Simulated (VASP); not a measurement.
VASP 6.6.1 run: KH

INCAR

```
ENCUT = 520
SIGMA = 0.4
GGA = CA
ISIF = 2
EDIFF = 1E-7
LWAVE = .FALSE.
NBANDS = 18
NELM = 54
LREAL = .FALSE.
LASPH = .TRUE.
IBRION = -1
ISMEAR = 1
PREC = Accurate
NSW = 0
LCHARG = .FALSE.
```

KPOINTS

```
KPOINTS created by Atomic Simulation Environment
0
Gamma
6 6 4
0 0 0
```

POSCAR

```
K  H
 1.0000000000000000
     4.7372069432983244    0.0000000000287986    0.0000000000000000
    -2.3686034716741027    4.1025415558659786   -0.0000000000000000
    -0.0000000000000000   -0.0000000000000000    5.6235538971238617
 K   H
   2   2
Cartesian
 -0.0000000000166268  2.7350277039202520 -0.3514862707308585
  2.3686034716408488  1.3675138519745254  2.4602906778310722
 -0.0000000000166268  2.7350277039202520  2.4603189821523066
  2.3686034716408488  1.3675138519745254  5.2720959307142365
```

The recommended LDA PAW datasets give the neutral cell 20 valence electrons.

Command

```
mpirun -np 1 vasp_std
```

Task: How does this run end, and what does it give?

Result: It converged. Results: gap between bands v and c on the k mesh 3.14 eV; least direct gap on the k mesh 3.25 eV; pressure -1.2 GPa. Band v is the last that the valence electrons fill when counted band by band, and c is the next.

OSZICAR

```
N       E                     dE             d eps       ncg     rms          rms(c)
DAV:   1     0.129506585398E+03    0.12951E+03   -0.87656E+03   756   0.933E+02
DAV:   2    -0.910395150415E+00   -0.13042E+03   -0.12665E+03   806   0.300E+02
DAV:   3    -0.112330327334E+02   -0.10323E+02   -0.10279E+02  1448   0.586E+01
DAV:   4    -0.114680798926E+02   -0.23505E+00   -0.23492E+00  1002   0.907E+00
DAV:   5    -0.114778623779E+02   -0.97825E-02   -0.97816E-02  1182   0.114E+00    0.621E+00
DAV:   6    -0.102958221617E+02    0.11820E+01   -0.14007E+00   816   0.324E+00    0.431E+00
DAV:   7    -0.100010567056E+02    0.29477E+00   -0.13802E+00   890   0.285E+00    0.226E+00
DAV:   8    -0.100237093193E+02   -0.22653E-01   -0.12563E-01   924   0.161E+00    0.377E-01
DAV:   9    -0.100221759255E+02    0.15334E-02   -0.30044E-02   846   0.548E-01    0.199E-01
DAV:  10    -0.100225301594E+02   -0.35423E-03   -0.44219E-03   894   0.203E-01    0.280E-02
DAV:  11    -0.100226714697E+02   -0.14131E-03   -0.49811E-04   988   0.934E-02    0.566E-02
DAV:  12    -0.100226462422E+02    0.25227E-04   -0.14141E-04   962   0.411E-02    0.655E-03
DAV:  13    -0.100226476922E+02   -0.14499E-05   -0.81190E-06  1026   0.102E-02    0.381E-03
DAV:  14    -0.100226476676E+02    0.24570E-07   -0.58193E-07   884   0.236E-03
   1 F= -.10022648E+02 E0= -.10034117E+02  d E =0.344077E-01
```

One setting is odd (smearing far too wide), but here it hardly changes the result.

On sound settings LDA gives a gap of 3.14 eV on its mesh and a pressure of -1.2 GPa for the intended cell. This run's energy (σ→0) differs from it by 3 meV an atom.

Time and hardware: the VASP run behind this (4 atoms in its input) took 24 s of wall time on one MPI rank of Intel Xeon Platinum 8488C. The host was shared with other jobs, which can slow a run.
